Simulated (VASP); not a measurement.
Computed with optB86b-vdW, VASP's PBE PAW potentials (set 64) (plane waves; VASP).

VASP ran on this input.

### POSCAR
```
TiSe2
1
    1.7370210240    -3.0086087341     0.0000000000
    1.7370210240     3.0086087341    -0.0000000000
   -0.0000000000    -0.0000000000     6.0235940244
Ti Se
1 2
Direct
  0.0000000000   0.0000000000   0.0000000000
  0.3333330000   0.6666670000   0.2568250398
  0.6666670000   0.3333330000   0.7431749602
```

**KPOINTS**
```
kpoints
0
Gamma
9 9 5
```

INCAR:
```
# general
SYSTEM   = TiSe2
PREC     = Accurate
ENCUT    = 520
LREAL    = .False.
LASPH    = .True.

# electronic loop
EDIFF    = 1E-6
NELM     = 100
ALGO     = Normal
LMAXMIX  = 4

# smearing
ISMEAR   = 1
SIGMA    = 0.1

# functional
GGA      = MK
LUSE_VDW = .True.
AGGAC    = 0.0
PARAM1   = 0.1234
PARAM2   = 1.0

# ions
IBRION   = 2
NSW      = 60
ISIF     = 3
EDIFFG   = -0.02

# output
LWAVE    = .False.
LCHARG   = .False.
```

POTCAR, in this order: Ti_sv Se (PBE.64 set). Program: vasp_std.

The resulting files:

**OSZICAR**
```
       N       E                     dE             d eps       ncg     rms          rms(c)
DAV:   1     0.207825840488E+03    0.20783E+03   -0.11693E+04  1600   0.148E+03
DAV:   2     0.578850908800E+01   -0.20204E+03   -0.20007E+03  1720   0.374E+02
DAV:   3    -0.146858904004E+02   -0.20474E+02   -0.20130E+02  2504   0.105E+02
DAV:   4    -0.152569678420E+02   -0.57108E+00   -0.57086E+00  1984   0.184E+01
DAV:   5    -0.152807423007E+02   -0.23774E-01   -0.23773E-01  2544   0.311E+00    0.127E+01
DAV:   6    -0.141092692038E+02    0.11715E+01   -0.46300E+01  2200   0.489E+01    0.113E+01
DAV:   7    -0.126924757330E+02    0.14168E+01   -0.29057E+01  2256   0.356E+01    0.494E+00
DAV:   8    -0.124562576116E+02    0.23622E+00   -0.35921E+00  2000   0.143E+01    0.187E+00
DAV:   9    -0.124187575874E+02    0.37500E-01   -0.33124E-01  2000   0.446E+00    0.459E-01
DAV:  10    -0.124194461192E+02   -0.68853E-03   -0.24094E-02  2024   0.127E+00    0.215E-01
DAV:  11    -0.124196369223E+02   -0.19080E-03   -0.12830E-02  2248   0.756E-01    0.151E-01
DAV:  12    -0.124192418849E+02    0.39504E-03   -0.22256E-03  2208   0.319E-01    0.377E-02
DAV:  13    -0.124192443649E+02   -0.24800E-05   -0.46681E-05  1848   0.561E-02    0.208E-02
DAV:  14    -0.124192373101E+02    0.70548E-05   -0.48078E-05  2320   0.451E-02    0.359E-03
DAV:  15    -0.124192374983E+02   -0.18821E-06   -0.10639E-06  1032   0.919E-03
   1 F= -.12419237E+02 E0= -.12419232E+02  d E =-.124192E+02
       N       E                     dE             d eps       ncg     rms          rms(c)
DAV:   1    -0.128424579487E+02   -0.42322E+00   -0.97726E+00  1976   0.386E+01    0.607E+00
DAV:   2    -0.129537924690E+02   -0.11133E+00   -0.10495E+01  2016   0.263E+01    0.424E+00
DAV:   3    -0.124290853643E+02    0.52471E+00   -0.32906E+00  2168   0.120E+01    0.945E-01
DAV:   4    -0.124167079283E+02    0.12377E-01   -0.12168E-01  1672   0.282E+00    0.240E-01
DAV:   5    -0.124197374156E+02   -0.30295E-02   -0.29012E-02  2480   0.960E-01    0.331E-01
DAV:   6    -0.124212633338E+02   -0.15259E-02   -0.36149E-03  2328   0.463E-01    0.186E-01
DAV:   7    -0.124223119917E+02   -0.10487E-02   -0.17831E-03  2600   0.206E-01    0.155E-01
DAV:   8    -0.124222759373E+02    0.36054E-04   -0.15366E-03  2136   0.253E-01    0.234E-02
DAV:   9    -0.124222811771E+02   -0.52398E-05   -0.41475E-05  2120   0.497E-02    0.217E-02
DAV:  10    -0.124222789114E+02    0.22657E-05   -0.33757E-05  2112   0.391E-02    0.642E-03
DAV:  11    -0.124222786022E+02    0.30918E-06   -0.20478E-06  1032   0.119E-02
   2 F= -.12422279E+02 E0= -.12422142E+02  d E =-.304110E-02
       N       E                     dE             d eps       ncg     rms          rms(c)
DAV:   1    -0.125175013275E+02   -0.95222E-01   -0.20695E+00  1896   0.175E+01    0.261E+00
DAV:   2    -0.125056737194E+02    0.11828E-01   -0.14663E+00  1984   0.102E+01    0.179E+00
DAV:   3    -0.124368021379E+02    0.68872E-01   -0.79375E-01  2264   0.561E+00    0.721E-01
DAV:   4    -0.124292061627E+02    0.75960E-02   -0.60913E-02  1776   0.224E+00    0.160E-01
DAV:   5    -0.124301486535E+02   -0.94249E-03   -0.43638E-03  2088   0.462E-01    0.121E-01
DAV:   6    -0.124306261228E+02   -0.47747E-03   -0.86795E-04  2736   0.137E-01    0.859E-02
DAV:   7    -0.124308282686E+02   -0.20215E-03   -0.37876E-04  1816   0.146E-01    0.189E-02
DAV:   8    -0.124308332985E+02   -0.50298E-05   -0.12503E-04  2368   0.624E-02    0.139E-02
DAV:   9    -0.124308347896E+02   -0.14911E-05   -0.75411E-06  1736   0.219E-02    0.334E-03
DAV:  10    -0.124308351888E+02   -0.39919E-06   -0.66125E-07   872   0.680E-03
   3 F= -.12430835E+02 E0= -.12430758E+02  d E =-.115977E-01
       N       E                     dE             d eps       ncg     rms          rms(c)
DAV:   1    -0.124356396367E+02   -0.48048E-02   -0.16893E-01  1688   0.514E+00    0.372E-01
DAV:   2    -0.124336874479E+02    0.19522E-02   -0.18019E-02  1640   0.935E-01    0.276E-01
DAV:   3    -0.124329545869E+02    0.73286E-03   -0.11200E-02  2080   0.785E-01    0.165E-01
DAV:   4    -0.124323792177E+02    0.57537E-03   -0.28145E-03  2016   0.343E-01    0.332E-02
DAV:   5    -0.124323726373E+02    0.65804E-05   -0.14367E-04  1720   0.945E-02    0.177E-02
DAV:   6    -0.124323723244E+02    0.31295E-06   -0.10753E-05  2184   0.254E-02    0.816E-03
DAV:   7    -0.124323722539E+02    0.70453E-07   -0.18680E-06  1080   0.107E-02
   4 F= -.12432372E+02 E0= -.12432256E+02  d E =-.153707E-02
       N       E                     dE             d eps       ncg     rms          rms(c)
DAV:   1    -0.124334550888E+02   -0.10828E-02   -0.44775E-02  1688   0.265E+00    0.191E-01
DAV:   2    -0.124329354091E+02    0.51968E-03   -0.48829E-03  1640   0.488E-01    0.142E-01
DAV:   3    -0.124327392289E+02    0.19618E-03   -0.29443E-03  2080   0.404E-01    0.840E-02
DAV:   4    -0.124325906508E+02    0.14858E-03   -0.72538E-04  2032   0.173E-01    0.169E-02
DAV:   5    -0.124325886562E+02    0.19946E-05   -0.35787E-05  1704   0.475E-02    0.874E-03
DAV:   6    -0.124325886130E+02    0.43223E-07   -0.25659E-06  1784   0.124E-02
   5 F= -.12432589E+02 E0= -.12432459E+02  d E =-.175342E-02
       N       E                     dE             d eps       ncg     rms          rms(c)
DAV:   1    -0.124325941623E+02   -0.55061E-05   -0.26840E-04  1664   0.206E-01    0.146E-02
DAV:   2    -0.124325914066E+02    0.27557E-05   -0.32167E-05  1696   0.389E-02    0.110E-02
DAV:   3    -0.124325900625E+02    0.13441E-05   -0.18594E-05  1728   0.319E-02    0.648E-03
DAV:   4    -0.124325892795E+02    0.78302E-06   -0.37998E-06  1248   0.129E-02
   6 F= -.12432589E+02 E0= -.12432459E+02  d E =-.175409E-02
       N       E                     dE             d eps       ncg     rms          rms(c)
DAV:   1    -0.124327676585E+02   -0.17760E-03   -0.61159E-03  1640   0.769E-01    0.900E-02
DAV:   2    -0.124327874599E+02   -0.19801E-04   -0.30578E-03  2048   0.437E-01    0.788E-02
DAV:   3    -0.124326593022E+02    0.12816E-03   -0.11996E-03  2168   0.227E-01    0.240E-02
DAV:   4    -0.124326490715E+02    0.10231E-04   -0.72809E-05  2224   0.713E-02    0.863E-03
DAV:   5    -0.124326497743E+02   -0.70282E-06   -0.37592E-06  1824   0.174E-02
   7 F= -.12432650E+02 E0= -.12432522E+02  d E =-.604948E-04
```

File OUTCAR:
```
------------------------ aborting loop because EDIFF is reached ----------------------------------------
  FORCE on cell =-STRESS in cart. coord.  units (eV):
  Direction    XX          YY          ZZ          XY          YZ          ZX
  --------------------------------------------------------------------------------------
  Total       -0.0131269     -0.0131269     -0.0338629      0.0000000      0.0000000      0.0000000
  in kB       -0.3262934     -0.3262934     -0.8417238      0.0000000      0.0000000      0.0000000
  external PRESSURE =      -0.4981035 kB  Pullay stress =       0.0000000 kB
  volume of cell :       64.46
      direct lattice vectors                 reciprocal lattice vectors
     1.759768461 -3.048008453 -0.000000000     0.284128288 -0.164041540 -0.000000000
     1.759768461  3.048008453 -0.000000000     0.284128288  0.164041540 -0.000000000
     0.000000000 -0.000000000  6.008458759     0.000000000  0.000000000  0.166432032
  FREE ENERGIE OF THE ION-ELECTRON SYSTEM (eV)
  ---------------------------------------------------
  free  energy   TOTEN  =       -12.4326497743 eV

  energy  without entropy=      -12.4322675181  energy(sigma->0) =      -12.43252236

 reached required accuracy - stopping structural energy minimisation
```
(Selected blocks of OUTCAR.)

**CONTCAR**
```
TiSe2
   1.00000000000000
     1.7597684610814057   -3.0480084534994885   -0.0000000000000000
     1.7597684610814057    3.0480084534994885   -0.0000000000000000
     0.0000000000000000   -0.0000000000000000    6.0084587591531102
  Ti              Se
     1     2
Direct
     0.0000000000000000    0.0000000000000000    1.0000000000000000
     0.3333330000000032    0.6666669999999968    0.2573864877110486
     0.6666669999999968    0.3333330000000032    0.7426135122889513
```

Energy and stress use the plane-wave basis of the starting cell.

The compound is TiSe2 in the 1T layered structure. This run relaxes it. Symmetry was kept, so distortions that lower it aren't found. The start is the result of an earlier pass.
